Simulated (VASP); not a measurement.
All values below come from PBE GGA, VASP's PBE PAW potentials (set 64) (plane waves; VASP 6.6.1).

Input for VASP

### INCAR
```
SYSTEM = Fe16C
PREC = Normal
ENCUT = 400
EDIFF = 1E-6
NELM = 100
ALGO = Normal
LREAL = .FALSE.
LASPH = .TRUE.
ISMEAR = 1
SIGMA = 0.1
GGA = PE
LMAXMIX = 4
ISPIN = 2
MAGMOM = 2.5 2.5 2.5 2.5 2.5 2.5 2.5 2.5 2.5 2.5 2.5 2.5 2.5 2.5 2.5 2.5 0.0
LORBIT = 11
LWAVE = .FALSE.
LCHARG = .FALSE.
NELMIN = 4
LDIPOL = .TRUE.
IDIPOL = 3
DIPOL = 0.5 0.5 0.5
LVHAR = .TRUE.
```

POSCAR:
```
Fe16C
1
    5.6674620816     0.0000000000     0.0000000000
    2.8337310408     4.0075009450     0.0000000000
    0.0000000000     0.0000000000    19.8343291717
Fe C
16 1
Direct
  0.7500620008   0.5002287974   0.3488991292
  0.2501392387   0.4999544951   0.3491127185
  0.7498607613   0.0000455049   0.3491127185
  0.2499379992   0.9997712026   0.3488991292
  0.9995321567   0.0001737334   0.4498529051
  0.5007993893   0.9997578304   0.4495039998
  0.0004678433   0.4998262666   0.4498529051
  0.4992006107   0.5002421696   0.4495039998
  0.7487921828   0.5005417079   0.5522026039
  0.2540302917   0.4995232435   0.5524347642
  0.7459697083   0.0004767565   0.5524347642
  0.2512078172   0.9994582921   0.5522026039
  0.0109210922   0.9746848336   0.6510557638
  0.4805491647   0.0142846116   0.6572623860
  0.9890789078   0.5253151664   0.6510557638
  0.5194508353   0.4857153884   0.6572623860
  1.0000000000   0.2500000000   0.7085454591
```

### KPOINTS
```
Automatic mesh
0
Gamma
6 7 1
0 0 0
```

POTCAR, in this order: Fe C (PBE.64 set). Program: vasp_std. Read from the step before: WAVECAR.

What VASP printed:

OSZICAR:
```
       N       E                     dE             d eps       ncg     rms          rms(c)
DAV:   1    -0.133104490418E+03   -0.13310E+03   -0.45950E-03 15353   0.750E-01    0.518E-01
DAV:   2    -0.133447175469E+03   -0.34269E+00   -0.11168E+00 14153   0.103E+01    0.614E+00
DAV:   3    -0.133102391748E+03    0.34478E+00   -0.92146E-01 13401   0.989E+00    0.909E-01
DAV:   4    -0.133101946511E+03    0.44524E-03   -0.15149E-02 13053   0.141E+00    0.176E-01
DAV:   5    -0.133102390014E+03   -0.44350E-03   -0.28697E-03 10992   0.535E-01    0.220E-01
DAV:   6    -0.133102205355E+03    0.18466E-03   -0.99861E-04  9883   0.406E-01    0.685E-02
DAV:   7    -0.133102232255E+03   -0.26900E-04   -0.15810E-04 11454   0.137E-01    0.596E-02
DAV:   8    -0.133102228842E+03    0.34132E-05   -0.57291E-05  9914   0.104E-01    0.396E-02
DAV:   9    -0.133102224438E+03    0.44035E-05   -0.22748E-05  9702   0.583E-02    0.110E-02
DAV:  10    -0.133102229917E+03   -0.54788E-05   -0.30054E-06  6302   0.205E-02    0.132E-02
DAV:  11    -0.133102232160E+03   -0.22425E-05   -0.14702E-06  5611   0.176E-02    0.100E-02
DAV:  12    -0.133102236436E+03   -0.42760E-05   -0.10648E-06  5788   0.124E-02    0.521E-03
DAV:  13    -0.133102239067E+03   -0.26317E-05   -0.62167E-07  5921   0.583E-03    0.444E-03
DAV:  14    -0.133102239493E+03   -0.42537E-06   -0.63160E-07  5546   0.109E-02
   1 F= -.13310224E+03 E0= -.13310312E+03  d E =0.262821E-02  mag=    37.7577
```

OUTCAR:
```
------------------------ aborting loop because EDIFF is reached ----------------------------------------
  FORCE on cell =-STRESS in cart. coord.  units (eV):
  Direction    XX          YY          ZZ          XY          YZ          ZX
  --------------------------------------------------------------------------------------
  Total       -6.2716755     -1.2910695     -0.7503755      2.6739662      0.0000000      0.0000000
  in kB      -22.3056248     -4.5917732     -2.6687597      9.5101358      0.0000000      0.0000000
  external PRESSURE =      -9.8553859 kB  Pullay stress =       0.0000000 kB
  volume of cell :      450.48
      direct lattice vectors                 reciprocal lattice vectors
     5.667462082  0.000000000  0.000000000     0.176445821 -0.124766034  0.000000000
     2.833731041  4.007500945  0.000000000     0.000000000  0.249532068  0.000000000
     0.000000000  0.000000000 19.834329172     0.000000000  0.000000000  0.050417637
 POSITION                                       TOTAL-FORCE (eV/Angst)
 -----------------------------------------------------------------------------------
      5.66846      2.00467      6.92018        -0.002116      0.002141     -0.003560
      2.83439      2.00357      6.92442        -0.001484     -0.001324     -0.009798
      4.24994      0.00018      6.92442         0.001484      0.001324     -0.009798
      4.24960      4.00658      6.92018         0.002116     -0.002141     -0.003560
      5.66530      0.00070      8.92253        -0.000310      0.007689      0.007185
      5.67131      4.00653      8.91561        -0.010933     -0.005670      0.009751
      1.41902      2.00305      8.92253         0.000310     -0.007689      0.007185
      4.24675      2.00472      8.91561         0.010933      0.005670      0.009751
      5.66215      2.00592     10.95257         0.003726      0.001958      0.015158
      2.85522      2.00184     10.95717        -0.006173     -0.014373      0.003242
      4.22911      0.00191     10.95717         0.006173      0.014373      0.003242
      4.25591      4.00533     10.95257        -0.003726     -0.001958      0.015158
      2.82389      3.90605     12.91325        -0.000433     -0.002166     -0.006992
      2.76397      0.05725     13.03636        -0.013861      0.004368     -0.023031
      7.09417      2.10520     12.91325         0.000433      0.002166     -0.006992
      4.32035      1.94650     13.03636         0.013861     -0.004368     -0.023031
      0.70843      1.00188     14.05352         0.000000     -0.000000      0.016091
 -----------------------------------------------------------------------------------
    total drift:                                0.000004      0.000002      0.016699
  FREE ENERGIE OF THE ION-ELECTRON SYSTEM (eV)
  ---------------------------------------------------
  free  energy   TOTEN  =      -133.1022394928 eV

  energy  without entropy=     -133.1048677043  energy(sigma->0) =     -133.10311556

 total charge

# of ion       s       p       d       tot
------------------------------------------
    1        0.477   0.397   6.218   7.091
    2        0.478   0.399   6.220   7.096
    3        0.478   0.399   6.220   7.096
    4        0.477   0.397   6.218   7.091
    5        0.479   0.526   6.245   7.250
    6        0.482   0.528   6.249   7.259
    7        0.479   0.526   6.245   7.250
    8        0.482   0.528   6.249   7.259
    9        0.479   0.521   6.241   7.241
   10        0.481   0.529   6.236   7.247
   11        0.481   0.529   6.236   7.247
   12        0.479   0.521   6.241   7.241
   13        0.533   0.627   6.403   7.563
   14        0.444   0.396   6.177   7.017
   15        0.533   0.627   6.403   7.563
   16        0.444   0.396   6.177   7.017
   17        0.960   1.352   0.000   2.313
--------------------------------------------------
tot          8.665   9.199  99.976 117.840

 magnetization (x)

# of ion       s       p       d       tot
------------------------------------------
    1       -0.005  -0.014   2.600   2.581
    2       -0.005  -0.014   2.593   2.574
    3       -0.005  -0.014   2.593   2.574
    4       -0.005  -0.014   2.600   2.581
    5       -0.016  -0.056   2.420   2.348
    6       -0.014  -0.056   2.435   2.364
    7       -0.016  -0.056   2.420   2.348
    8       -0.014  -0.056   2.435   2.364
    9       -0.013  -0.050   2.443   2.380
   10       -0.012  -0.055   2.363   2.296
   11       -0.012  -0.055   2.363   2.296
   12       -0.013  -0.050   2.443   2.380
   13       -0.015  -0.055   1.564   1.494
   14        0.006  -0.009   2.772   2.769
   15       -0.015  -0.055   1.564   1.494
   16        0.006  -0.009   2.772   2.769
   17       -0.008  -0.162   0.000  -0.170
--------------------------------------------------
tot         -0.157  -0.781  38.380  37.442
```
(Selected blocks of OUTCAR.)

OUTCAR:
```
 val. band max:       -0.3652759480   @ k =   0.5000   0.1429   0.0000

 cond. band min:      -0.3619739691   @ k =   0.1667  -0.0000   0.0000


 Fermi energy:        -0.3635909538

 spin component 1

 k-point     1 :       0.0000    0.0000    0.0000
  band No.  band energies     occupation
      1     -10.8337      1.00000
      2      -8.1840      1.00000
      3      -6.8019      1.00000
      4      -5.4937      1.00000
      5      -5.4206      1.00000
      6      -5.2140      1.00000
      7      -5.0708      1.00000
      8      -5.0434      1.00000
      9      -5.0254      1.00000
     10      -4.9941      1.00000
     11      -4.9810      1.00000
     12      -4.9210      1.00000
     13      -4.8628      1.00000
     14      -4.5903      1.00000
     15      -4.5801      1.00000
     16      -4.5587      1.00000
     17      -4.4426      1.00000
     18      -4.4263      1.00000
     19      -4.2994      1.00000
     20      -3.8788      1.00000
     21      -3.8593      1.00000
     22      -3.7512      1.00000
     23      -3.7220      1.00000
     24      -3.7074      1.00000
     25      -3.6927      1.00000
     26      -3.6256      1.00000
     27      -3.6141      1.00000
     28      -3.6095      1.00000
     29      -3.5228      1.00000
     30      -3.5163      1.00000
     31      -3.4568      1.00000
     32      -3.2451      1.00000
     33      -3.1468      1.00000
     34      -2.9564      1.00000
     35      -2.8355      1.00000
     36      -2.8097      1.00000
     37      -2.8037      1.00000
     38      -2.7835      1.00000
     39      -2.6248      1.00000
     40      -2.6032      1.00000
     41      -2.5855      1.00000
     42      -2.4211      1.00000
     43      -2.3228      1.00000
     44      -2.0044      1.00000
     45      -1.9882      1.00000
     46      -1.9215      1.00000
     47      -1.9189      1.00000
     48      -1.8712      1.00000
     49      -1.7933      1.00000
...
```

At this cut-off the stress carries a Pulay error, which pulls relaxed volumes low.

The cell is a thin slab with vacuum, built from Fe (bcc): (110) face, C adsorbed on the short-bridge site of one face. A twofold axis through the C atom holds it there, so its zero sideways force doesn't show that this site is a minimum.
